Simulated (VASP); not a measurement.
These are vdW-DF2, VASP's PBE PAW potentials (set 64) (plane waves; VASP 6.6.1) values and carry that method's errors.

Input for VASP

KPOINTS:
```
Automatic mesh
0
Gamma
13 13 10
0 0 0
```

### POSCAR
```
AlB2
6.6862410
  0.2255332780  -0.3906350263   0.0000000000
  0.2255332780   0.3906350263   0.0000000000
  0.0000000000   0.0000000000   0.4999999859
Al B
1 2
direct
  0.0000000000   0.0000000000   0.0000000000
  0.3333330000   0.6666670000   0.5000000000
  0.6666670000   0.3333330000   0.5000000000
```

**INCAR**
```
SYSTEM = AlB2
PREC = Accurate
ENCUT = 520
EDIFF = 1E-7
NELM = 100
ALGO = Normal
LREAL = .FALSE.
LASPH = .TRUE.
ISMEAR = -5
GGA = ML
ZAB_VDW = -1.8867
LUSE_VDW = .TRUE.
AGGAC = 0.0
LWAVE = .FALSE.
LCHARG = .TRUE.
LORBIT = 11
NEDOS = 601
ISIF = 2
LEFG = .TRUE.
```

POTCAR, in this order: Al B (PBE.64 set). Program: vasp_std.

Output of the run:

OSZICAR:
```
       N       E                     dE             d eps       ncg     rms          rms(c)
DAV:   1     0.940729526068E+01    0.94073E+01   -0.37639E+03  2088   0.859E+02
DAV:   2    -0.141603790308E+02   -0.23568E+02   -0.23094E+02  2880   0.122E+02
DAV:   3    -0.144389977454E+02   -0.27862E+00   -0.27851E+00  2792   0.160E+01
DAV:   4    -0.144396439323E+02   -0.64619E-03   -0.64756E-03  3184   0.654E-01
DAV:   5    -0.144396448057E+02   -0.87344E-06   -0.78859E-06  2800   0.131E-02    0.567E+00
DAV:   6    -0.127416160515E+02    0.16980E+01   -0.40659E+00  2336   0.120E+01    0.251E+00
DAV:   7    -0.125590917131E+02    0.18252E+00   -0.11695E+00  2672   0.652E+00    0.945E-01
DAV:   8    -0.125706679882E+02   -0.11576E-01   -0.30185E-02  2328   0.196E+00    0.176E-01
DAV:   9    -0.125720035539E+02   -0.13356E-02   -0.31898E-03  3160   0.520E-01    0.905E-02
DAV:  10    -0.125721475828E+02   -0.14403E-03   -0.30804E-04  2400   0.190E-01    0.140E-02
DAV:  11    -0.125721597807E+02   -0.12198E-04   -0.40706E-05  2768   0.711E-02    0.610E-03
DAV:  12    -0.125721584452E+02    0.13355E-05   -0.74544E-06  2296   0.338E-02    0.946E-04
DAV:  13    -0.125721587216E+02   -0.27643E-06   -0.32580E-08  2912   0.180E-03    0.282E-04
DAV:  14    -0.125721586809E+02    0.40691E-07   -0.19601E-08  1512   0.201E-03
   1 F= -.12572159E+02 E0= -.12572159E+02  d E =0.000000E+00
```

OUTCAR:
```
------------------------ aborting loop because EDIFF is reached ----------------------------------------
  FORCE on cell =-STRESS in cart. coord.  units (eV):
  Direction    XX          YY          ZZ          XY          YZ          ZX
  --------------------------------------------------------------------------------------
  Total        0.0414962      0.0414961     -0.2065597      0.0000000      0.0000000     -0.0000000
  in kB        2.5245888      2.5245879    -12.5669042      0.0000000      0.0000000     -0.0000000
  external PRESSURE =      -2.5059092 kB  Pullay stress =       0.0000000 kB
  volume of cell :       26.33
      direct lattice vectors                 reciprocal lattice vectors
     1.507969850 -2.611879929  0.000000000     0.331571616 -0.191432996  0.000000000
     1.507969850  2.611879929  0.000000000     0.331571616  0.191432996  0.000000000
     0.000000000  0.000000000  3.343120406     0.000000000  0.000000000  0.299121742
 POSITION                                       TOTAL-FORCE (eV/Angst)
 -----------------------------------------------------------------------------------
      0.00000      0.00000      0.00000        -0.000000     -0.000000      0.000000
      1.50797      0.87063      1.67156        -0.000000      0.000000      0.000000
      1.50797     -0.87063      1.67156         0.000000     -0.000000      0.000000
 -----------------------------------------------------------------------------------
    total drift:                                0.000000     -0.000000      0.000000
  FREE ENERGIE OF THE ION-ELECTRON SYSTEM (eV)
  ---------------------------------------------------
  free  energy   TOTEN  =       -12.5721586809 eV

  energy  without entropy=      -12.5721586809  energy(sigma->0) =      -12.57215868

 total charge

# of ion       s       p       d       tot
------------------------------------------
    1        0.353   0.330   0.000   0.682
    2        0.674   1.341   0.000   2.015
    3        0.674   1.341   0.000   2.015
--------------------------------------------------
tot          1.702   3.011   0.000   4.712

 Electric field gradients after diagonalization (V/A^2)
 (convention: |V_zz| > |V_xx| > |V_yy|)
----------------------------------------------------------------------
 ion       V_xx      V_yy      V_zz     asymmetry (V_yy - V_xx)/ V_zz
----------------------------------------------------------------------
   1      -1.126    -1.126     2.251       0.000
   2      -7.395    -7.395    14.790       0.000
   3      -7.395    -7.395    14.790       0.000
```
(Selected blocks of OUTCAR.)

For a metal the tetrahedron method with Blöchl corrections gives inexact stress and forces.

The compound is AlB2 in the AlB2 type structure. It was relaxed first. The electron count is odd and the run is not spin-polarised, which forces a metal.
